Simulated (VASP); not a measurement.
# CH₃Br: training a force field on the fly

CH₃Br, molecule in box, 5 atoms in the cell. PBE, machine-learned force field trained on the fly; PAW potentials C, Br, H (PBE set).

## Input

INCAR.step1:
```
  PREC = Normal
  ENCUT = 400
  EDIFF = 1E-5
  LREAL = F
  ALGO = Fast
  NELMIN = 4
  NELM = 100
  ISYM = 0
  ISMEAR = 0
  SIGMA = 0.05
  LWAVE = F
  LCHARG = F
  IBRION = 0
  ISIF = 2
  TEBEG = 300
  POTIM = 0.7
  RANDOM_SEED = 714996 0 0
  MDALGO = 1
  ANDERSEN_PROB = 0.1
  NSW = 160
  ML_LMLFF = T
  ML_MODE = train
  ML_CTIFOR = 1E-6
  ML_WTSIF = 1E-10
  ML_NMDINT = 1
  ML_ICRITERIA = 0
```

INCAR.step2:
```
  PREC = Normal
  ENCUT = 400
  EDIFF = 1E-5
  LREAL = F
  ALGO = Fast
  NELMIN = 4
  NELM = 100
  ISYM = 0
  ISMEAR = 0
  SIGMA = 0.05
  LWAVE = F
  LCHARG = F
  IBRION = 0
  ISIF = 2
  TEBEG = 180
  POTIM = 0.7
  RANDOM_SEED = 360483 0 0
  MDALGO = 3
  LANGEVIN_GAMMA = 10 10 10
  NSW = 2000
  TEEND = 375
  ML_LMLFF = T
  ML_MODE = train
  ML_CTIFOR = 0.02
  ML_WTSIF = 1E-10
  ML_NMDINT = 2
```

INCAR.step3:
```
  PREC = Normal
  ENCUT = 400
  EDIFF = 1E-5
  LREAL = F
  ALGO = Fast
  NELMIN = 4
  NELM = 100
  ISYM = 0
  ISMEAR = 0
  SIGMA = 0.05
  LWAVE = F
  LCHARG = F
  ML_LMLFF = T
  ML_MODE = refit
  ML_WTSIF = 1E-10
```

INCAR.step4:
```
  PREC = Normal
  ENCUT = 400
  ISYM = 0
  ISMEAR = 0
  SIGMA = 0.05
  LWAVE = F
  LCHARG = F
  ML_LMLFF = T
  ML_MODE = run
  NWRITE = 2
  IBRION = -1
  NSW = 0
```

INCAR.step5:
```
  PREC = Normal
  ENCUT = 400
  EDIFF = 1E-5
  LREAL = F
  ALGO = Fast
  NELMIN = 4
  NELM = 100
  ISYM = 0
  ISMEAR = 0
  SIGMA = 0.05
  LWAVE = F
  LCHARG = F
```

INCAR.step6:
```
  PREC = Normal
  ENCUT = 400
  ISYM = 0
  ISMEAR = 0
  SIGMA = 0.05
  LWAVE = F
  LCHARG = F
  ML_LMLFF = T
  ML_MODE = run
  NWRITE = 0
  IBRION = 2
  NSW = 300
  EDIFFG = -2E-4
  ISIF = 2
```

KPOINTS:
```
k-points
0
Gamma
  1 1 1
```

POSCAR.step1:
```
H3CBr
1.0
    8.0000000000      0.0000000000      0.0000000000
    0.0000000000      8.5000000000      0.0000000000
    0.0000000000      0.0000000000      8.0000000000
C Br H
1 1 3
Direct
    0.4807062500      0.5257588200      0.5019999900
    0.6191312500      0.3742294100      0.3868000000
    0.5585562500      0.6257705900      0.5348624900
    0.4307062400      0.4695588200      0.6132000000
    0.3808687500      0.5607705800      0.4178875000
```

Commands (each step's output is kept before the next begins):
```
cat potpaw_PBE.64/C/POTCAR potpaw_PBE.64/Br/POTCAR potpaw_PBE.64/H/POTCAR > POTCAR
cp INCAR.step1 INCAR
cp POSCAR.step1 POSCAR
mpirun -np 4 vasp_gam > vasp.out
cp ML_ABN ../ML_AB
cp CONTCAR POSCAR
cp ../ML_AB ML_AB
cp INCAR.step2 INCAR
mpirun -np 4 vasp_gam > vasp.out
cp ML_ABN ../ML_AB
cp CONTCAR POSCAR
cp ../ML_AB ML_AB
cp INCAR.step3 INCAR
mpirun -np 4 vasp_gam > vasp.out
cp ML_FFN ../ML_FF
cp ../ML_FF ML_FF
rm ML_AB
cp INCAR.step4 INCAR
mpirun -np 4 vasp_gam > vasp.out
cp INCAR.step5 INCAR
mpirun -np 4 vasp_gam > vasp.out
cp INCAR.step6 INCAR
mpirun -np 4 vasp_gam > vasp.out
cp CONTCAR ../POSCAR.min
cp CONTCAR POSCAR
cp INCAR.step5 INCAR
mpirun -np 4 vasp_gam > vasp.out
cp INCAR.step4 INCAR
mpirun -np 4 vasp_gam > vasp.out
```

## Result

- Force error of the fit (eV/Å): 0.002
- Energy error of the fit (eV/atom): 0.0000
- DFT steps: 160

The training runs are MD at 180 to 375 K, 1.5 ps in all.

Between the last frame of the training run and the structure relaxed on the force field, the force field gives 0.107 eV and DFT 0.092 eV.

ML_LOGFILE.step1:
```
# STATUS This line describes the overall status of each step.
# STATUS
# STATUS nstep ..... MD time step or input structure counter
# STATUS state ..... One-word description of step action
# STATUS             - "accurate"  (1) : Errors are low, force field is used
# STATUS             - "threshold" (2) : Errors exceeded threshold, structure is sampled from ab initio
# STATUS             - "learning"  (3) : Stored configurations are used for training force field
# STATUS             - "critical"  (4) : Errors are high, ab initio sampling and learning is enforced
# STATUS             - "predict"   (5) : Force field is used in prediction mode only, no error checking
# STATUS             - "predfast"  (6) : Prediction mode only, no error checking, no error estimates
# STATUS             - "interval"  (7) : Errors exceeded threshold, but too close to last sampling (ML_NMDINT)
# STATUS is ........ Integer representation of above one-word description (integer in parenthesis)
# STATUS doabin .... Perform ab initio calculation (T/F)
# STATUS iff ....... Force field available (T/F, False after startup hints to possible convergence problems)
[... 34 lines left out ...]
BEEF                  157   5.15924749E-06   2.21365334E-03   1.12989581E-03   1.00000000E-06   3.76762137E-02   2.40105876E-02
BEEF                  158   5.36984108E-06   2.35556218E-03   1.19782413E-03   1.00000000E-06   3.51372365E-02   2.29120595E-02
BEEF                  159   5.48527000E-06   2.38913067E-03   1.20975267E-03   1.00000000E-06   3.71133434E-02   2.39481394E-02
BEEF                  160   5.47660525E-06   2.33422336E-03   1.16247627E-03   1.00000000E-06   3.45077221E-02   2.26638308E-02
ERR                   157   7.35580965E-05   6.94338952E-03   6.54891079E-01
ERR                   158   7.28587422E-05   6.95105908E-03   6.54748011E-01
ERR                   159   7.39229694E-05   6.96669846E-03   6.77523754E-01
ERR                   160   7.28328418E-05   6.96691637E-03   6.72174673E-01
```

ML_LOGFILE.step2:
```
# STATUS This line describes the overall status of each step.
# STATUS
# STATUS nstep ..... MD time step or input structure counter
# STATUS state ..... One-word description of step action
# STATUS             - "accurate"  (1) : Errors are low, force field is used
# STATUS             - "threshold" (2) : Errors exceeded threshold, structure is sampled from ab initio
# STATUS             - "learning"  (3) : Stored configurations are used for training force field
# STATUS             - "critical"  (4) : Errors are high, ab initio sampling and learning is enforced
# STATUS             - "predict"   (5) : Force field is used in prediction mode only, no error checking
# STATUS             - "predfast"  (6) : Prediction mode only, no error checking, no error estimates
# STATUS             - "interval"  (7) : Errors exceeded threshold, but too close to last sampling (ML_NMDINT)
# STATUS is ........ Integer representation of above one-word description (integer in parenthesis)
# STATUS doabin .... Perform ab initio calculation (T/F)
# STATUS iff ....... Force field available (T/F, False after startup hints to possible convergence problems)
[... 28 lines left out ...]
STATUS               1999  accurate  1      F      T      1999      1999
STATUS               2000  accurate  1      F      T      2000      2000
SPRSC                   0       160       160 C         31        31 Br        33        33 H         80        79
BEEF                 1997   3.72682861E-05   4.51178855E-03   2.24666470E-03   2.00000000E-02   4.07546632E-02   2.35521171E-02
BEEF                 1998   3.74121961E-05   4.31520252E-03   2.05732655E-03   2.00000000E-02   4.00705847E-02   2.31758694E-02
BEEF                 1999   3.72932609E-05   4.07486065E-03   1.82039654E-03   2.00000000E-02   3.93868107E-02   2.28819627E-02
BEEF                 2000   3.70568261E-05   3.92451004E-03   1.72780987E-03   2.00000000E-02   3.92201373E-02   2.29987583E-02
ERR                     0   7.32202995E-05   6.96134476E-03   6.76373007E-01
```

ML_LOGFILE.step3:
```
# STATUS This line describes the overall status of each step.
# STATUS
# STATUS nstep ..... MD time step or input structure counter
# STATUS state ..... One-word description of step action
# STATUS             - "accurate"  (1) : Errors are low, force field is used
# STATUS             - "threshold" (2) : Errors exceeded threshold, structure is sampled from ab initio
# STATUS             - "learning"  (3) : Stored configurations are used for training force field
# STATUS             - "critical"  (4) : Errors are high, ab initio sampling and learning is enforced
# STATUS             - "predict"   (5) : Force field is used in prediction mode only, no error checking
# STATUS             - "predfast"  (6) : Prediction mode only, no error checking, no error estimates
# STATUS             - "interval"  (7) : Errors exceeded threshold, but too close to last sampling (ML_NMDINT)
# STATUS is ........ Integer representation of above one-word description (integer in parenthesis)
# STATUS doabin .... Perform ab initio calculation (T/F)
# STATUS iff ....... Force field available (T/F, False after startup hints to possible convergence problems)
[... 20 lines left out ...]
# BEEF bee_ave_stress ... Bayesian error estimate of stresses (average) (kB)
# BEEF              nstep       bee_energy    bee_max_force    bee_ave_force        threshold   bee_max_stress   bee_ave_stress
# BEEF                  2                3                4                5                6                7                8
# SPRSC This line shows the results of sparsification regarding the number
# SPRSC of reference structures and local reference configurations.
# SPRSC
STATUS                  0  learning  3      T      F         0         0
STATUS                  1  accurate  1      F      T         1         1
SPRSC                   0       160       160 C         31        31 Br        33        33 H         79        79
ERR                     0   2.91521937E-05   2.26984491E-03   4.65015538E-01
```

Limits: the nuclei move classically.

VASP 6.6.1 took 111 s on 4 cores (AMD EPYC 9R45 (Zen 5)), a shared host.
